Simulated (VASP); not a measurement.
VASP runs on Er (hcp) share one base input (PBE GGA, plane waves, VASP's PBE PAW potentials (set 64)) and change the settings named in each case.

### POSCAR
```
Er
3.5599710
  0.5093280254  -0.8605724597   0.0000000000
  0.5093280254   0.8605724597   0.0000000000
  0.0000000000   0.0000000000   1.5275902528
Er
2
direct
  0.3333330000   0.6666670000   0.2500000000
  0.6941370000   0.3608030000   0.7500000000
```

### INCAR
```
ALGO = Normal
EDIFF = 1E-6
ENCUT = 400
GGA = PE
ISIF = 2
ISMEAR = 1
LASPH = .TRUE.
LCHARG = .FALSE.
LMAXMIX = 6
LREAL = .FALSE.
LWAVE = .FALSE.
NELM = 100
PREC = Accurate
SIGMA = 0.1
SYSTEM = Er
```

KPOINTS:
```
Automatic mesh
0
Gamma
11 11 6
0 0 0
```

POTCAR, in this order: Er_3 (PBE.64 set). Program: vasp_std.

```json
[
 {"change": "base run", "E(σ→0) (eV/atom)": "-4.4913", "pressure (GPa)": "0.89", "largest force (eV/Å)": "0.171", "−TS (eV)": "0.0021", "irreducible k-points": "244"},
 {"change": "KGAMMA = .TRUE., KSPACING = 0.4, KPOINTS file removed", "E(σ→0) (eV/atom)": "-4.4979", "pressure (GPa)": "0.48", "largest force (eV/Å)": "0.143", "−TS (eV)": "0.0036", "irreducible k-points": "40"},
 {"change": "KGAMMA = .FALSE., KSPACING = 0.8, KPOINTS file removed", "E(σ→0) (eV/atom)": "-4.4899", "pressure (GPa)": "0.08", "largest force (eV/Å)": "0.107", "−TS (eV)": "-0.0045", "irreducible k-points": "5"},
 {"change": "KGAMMA = .TRUE., KSPACING = 0.6, KPOINTS file removed", "E(σ→0) (eV/atom)": "-4.4384", "pressure (GPa)": "2.25", "largest force (eV/Å)": "0.052", "−TS (eV)": "-0.0070", "irreducible k-points": "20"},
 {"change": "KGAMMA = .FALSE., KSPACING = 0.16, KPOINTS file removed", "E(σ→0) (eV/atom)": "[?]", "pressure (GPa)": "[?]", "largest force (eV/Å)": "[?]", "−TS (eV)": "[?]", "irreducible k-points": "340"},
 {"change": "KGAMMA = .FALSE., KSPACING = 0.3, KPOINTS file removed", "E(σ→0) (eV/atom)": "-4.4776", "pressure (GPa)": "1.02", "largest force (eV/Å)": "0.168", "−TS (eV)": "-0.0032", "irreducible k-points": "50"}
]
```

Q: Complete the blanks.

A: 
- KGAMMA = .FALSE., KSPACING = 0.16, KPOINTS file removed, E(σ→0) (eV/atom): -4.4867
- KGAMMA = .FALSE., KSPACING = 0.16, KPOINTS file removed, pressure (GPa): 1.10
- KGAMMA = .FALSE., KSPACING = 0.16, KPOINTS file removed, largest force (eV/Å): 0.142
- KGAMMA = .FALSE., KSPACING = 0.16, KPOINTS file removed, −TS (eV): -0.0008

The 4f electrons are frozen in the core of the lanthanide potential, so the 4f levels and their magnetism are missing.

Left out are runs that ran out of time, are held back, or changed the cell or the kind of run, fixed moments of cells without a moment, rows past the twelfth, gaps on odd meshes, pressures of charged cells and columns that move by less than the noise.

The crystal is Er in the hcp structure. The cell was not relaxed at this level, and one atom is displaced from its ideal site. Only the k-mesh changes between the rows, so their differences are sampling errors of a metal. Even the two densest meshes still differ visibly in force and pressure.
